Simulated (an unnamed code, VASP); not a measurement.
# Cross-check of TaS2 (1T TaS2 monolayer) between VASP and the unnamed code, part 2 of 2

Aim: how closely do two programs agree when they are given the same cell, functional and k mesh? Of the first pair: The structure shown is the start of the unnamed-code relaxation below; VASP solves that cell, so the two are compared at the walk's first step.

VASP 6.6.1 and the unnamed code.

So far. Step 4 (Comparison): The forces differ by 3.9 meV/Å r.m.s., which is 6.4 % of the r.m.s. force of 0.060 eV/Å (both taken over all components). Where the cell holds vacuum, a pressure given here is an average over it and none of the material. Step 5 (unnamed code: relaxation, PBE): This is the run of step 2 again, met here at its other cell.

**7. Side by side**

What differs besides the data sets and the points named for the pairs above, as far as they apply: the data sets hold 25 valence electrons in the unnamed code (on its default PAW (the set named soft_2) files) and 23 in VASP; the cutoff is 420 eV in the unnamed code and 500 eV in VASP; the unnamed code's pressure holds a Pulay correction, VASP's none. Total energies have different zeros and are not compared.

Both answers:

| quantity | unnamed code | VASP | difference |
| --- | --- | --- | --- |
| pressure (GPa) | -0.02 | -0.04 | +0.02 |

The largest component of a force difference here is 6 meV/Å. Where the cell holds vacuum, a pressure given here is an average over it and none of the material.

**8. The unnamed code: relaxation, PBE**

The two programs are compared at the cell with which this relaxation starts, whose forces are those of its first step.

The structure compared here is the start of the unnamed-code relaxation; VASP solves that cell, so the two are compared at the walk's first step.

The input, input.yaml:

```yaml
crystal:
  lattice:
    - [3.773, 0.0, 0.0]
    - [-1.8865, 3.267514, 0.0]
    - [0.0, 0.0, 16.17]
  atoms:
    - { symbol: Ta, position: [0.0, 0.0, 0.5] }
    - { symbol: S, position: [0.33333333, 0.66666667, 0.59813068] }
    - { symbol: S, position: [0.66666667, 0.33333333, 0.40186932] }
kpoints:
  mp_grid: { grid: [5, 5, 1] }
scf:
  occupations: { method: fermi_dirac, width: 0.05 }
  max_iter: 100
hamiltonian:
  xc: pbe
relax:
  adjacent_minimum: "off"
  f_tol: 0.05
  max_steps: 40
  cell: { fix: [c, alpha, beta] }
```

Started as:

```
$ dft run input.yaml --threads 4 --pin off --max-ram 10240MiB --backend cpu --events-out ev --progress --plain --runs-dir out
```

Numbers of over 12 decimals in the logs are rounded to 6 here.

The log of the run:

```text
[...]
Crystal: 3 atoms, lattice volume = 199.349 Å³
Basis set: ecut = 420 eV, 3907 PW (Γ), exchange–correlation on 54×54×240 points (8 copies of the dense FFT grid, shifted against one another)
Bands: 17, of which v1, the nominal top of the filled ones, is band 13 counted from 1 (12 counted from 0)
Symmetry: 12 space group operations
[...]
k-points: 5 of 25
[...]
0.000000      -0.000000      -0.001900
  P = ⅓ Tr σ = -0.0035 GPa (-0.035 kbar)
--- Relaxed structure (6 steps of the walk, 6 accepted, 1 SCFs on fresh bases) ---
[...]
cell:  # Å, volume = 161.4732 Å³
    - [3.395704, 0, 0]
    - [-1.697852, 2.940766, 0]
    - [0, 0, 16.17]
  atoms:
    - { symbol: Ta, position: [0, 0, 0.5] }
    - { symbol: S, position: [0.333333, 0.666667, 0.593912] }
    - { symbol: S, position: [0.666667, 0.333333, 0.406088] }
[key lines of the parts left out:]
SCF converged after 5 iterations
Free energy (F): -11739.526924 eV
Fermi energy:    0.548208 eV
```

The job ended after 3.7 s (4 threads of Intel Xeon Platinum 8559C (Emerald Rapids), shared host; peak memory 0.49 GiB).

**9. VASP: single point, PBE, start cell, pair 3**

The same cell, functional, mesh and smearing now go to VASP, with its own data sets.

The input, INCAR:

```
SYSTEM = TaS2
PREC = Accurate
ENCUT = 400
EDIFF = 1E-06
NELM = 120
ISMEAR = -1
SIGMA = 0.05
LREAL = .FALSE.
ALGO = Normal
GGA = PE
NBANDS = 17
LASPH = .TRUE.
LORBIT = 11
LWAVE = .FALSE.
LCHARG = .FALSE.
ISIF = 2
GGA_COMPAT = .FALSE.
```

The input, POSCAR:

```
TaS2
1.0
    3.7730000000      0.0000000000      0.0000000000
   -1.8865000000      3.2675140000      0.0000000000
    0.0000000000      0.0000000000     16.1700000000
Ta S
1 2
Direct
    0.0000000000      0.0000000000      0.5000000000
    0.3333333843      0.6666667687      0.5981306741
    0.6666666157      0.3333332313      0.4018693259
```

The input, KPOINTS:

```
Automatic mesh
0
Gamma
5 5 1
0 0 0
```

PAW data sets: Ta_pv and S (PBE family, release 64).

Started as:

```
$ mpirun -np 1 vasp_std
```

The log of the run:

```text
[... set-up lines as in an earlier step ...]
 entering main loop
       N       E                     dE             d eps       ncg     rms          rms(c)
DAV:   1     0.106233778976E+03    0.10623E+03   -0.95385E+03   210   0.843E+02
DAV:   2    -0.134131328686E+02   -0.11965E+03   -0.11798E+03   222   0.190E+02
DAV:   3    -0.243203167241E+02   -0.10907E+02   -0.10644E+02   234   0.556E+01
DAV:   4    -0.245387462242E+02   -0.21843E+00   -0.21750E+00   244   0.870E+00
[...]
DAV:  19    -0.218939990225E+02   -0.74028E-05   -0.24687E-07   160   0.183E-03    0.655E-04
DAV:  20    -0.218940005905E+02   -0.15680E-05   -0.51499E-08   118   0.818E-04    0.599E-04
DAV:  21    -0.218940011987E+02   -0.60817E-06   -0.21041E-08    97   0.441E-04
   1 F= -.21894001E+02 E0= -.21888041E+02  d E =-.119200E-01
```

OUTCAR, selected parts (step 9):

```text
  Total       -9.5487826     -9.5487835     -7.3664173      0.0000000     -0.0000000     -0.0000000
  in kB      -76.7439778    -76.7439849    -59.2042133      0.0000000     -0.0000000     -0.0000000
  external PRESSURE =     -70.8973920 kB  Pullay stress =       0.0000000 kB

 POSITION                                       TOTAL-FORCE (eV/Angst)
 -----------------------------------------------------------------------------------
      0.00000      0.00000      8.08500         0.000000      0.000000      0.000000
     -0.00000      2.17834      9.67177         0.000000      0.000000     -2.315216
      1.88650      1.08917      6.49823        -0.000000     -0.000000      2.315216
 -----------------------------------------------------------------------------------
    total drift:                               -0.000000     -0.000000      0.000000

  FREE ENERGIE OF THE ION-ELECTRON SYSTEM (eV)
  ---------------------------------------------------
  free  energy   TOTEN  =       -21.8940011987 eV

  energy  without entropy=      -21.8820812210  energy(sigma->0) =      -21.88804121

[... 3 further parts left out ...]
[key lines of the parts left out:]
E-fermi :  -2.1732
```

**10. Comparison**

What differs besides the data sets and the points named for the pairs above, as far as they apply: the data sets hold 25 valence electrons in the unnamed code (on its default PAW (the set named soft_2) files) and 23 in VASP. Total energies have different zeros and are not compared.

Forces (eV/Å; atoms numbered as in POSCAR):

| atom | unnamed code x, y, z | VASP x, y, z |
| --- | --- | --- |
| Ta1 | 0.000, 0.000, 0.000 | 0.000, 0.000, 0.000 |
| S2 | 0.000, 0.000, -2.315 | 0.000, 0.000, -2.315 |
| S3 | 0.000, 0.000, 2.315 | 0.000, 0.000, 2.315 |

The forces differ by 0.2 meV/Å r.m.s., which is 0.0 % of the r.m.s. force of 1.091 eV/Å (both taken over all components). Where the cell holds vacuum, a pressure given here is an average over it and none of the material.

**11. Outcome**

| Property | Result |
| --- | --- |
| r.m.s. force difference (single point, PBE, start cell, pair 1) | 3.9 meV/Å |
| difference in pressure (single point, PBE, cell relaxed in part, pair 2) | 0.017 GPa |
| r.m.s. force difference (single point, PBE, start cell, pair 3) | 0.021 % of the r.m.s. force |

What this shows: The r.m.s. force difference is 3.9 meV/Å (single point, PBE, start cell, pair 1), within the 12 meV/Å picked in this series as the mark of a large difference. The data sets hold unlike numbers of valence electrons (25 in the unnamed code and 23 in VASP), so part of the differences may come from the potentials. 1 further pair of this series is not shown here. How closely two codes agree says nothing of how well the functional describes the real material.

[Lines on the potential files, build, host, timing and source positions are cut from VASP's logs without a mark.]

[Logs are printed without paths, hosts, clocks, repeated set-up lines and the standing remarks that a program may print on its own settings, such as how far it seeks lower states.]

[Hosts, paths, dates, database ids (printed as entryN), source tags and the programs' standing remarks are cut or masked in the printed files.]

[VASP runs that did not converge can be left out without a line of their own.]
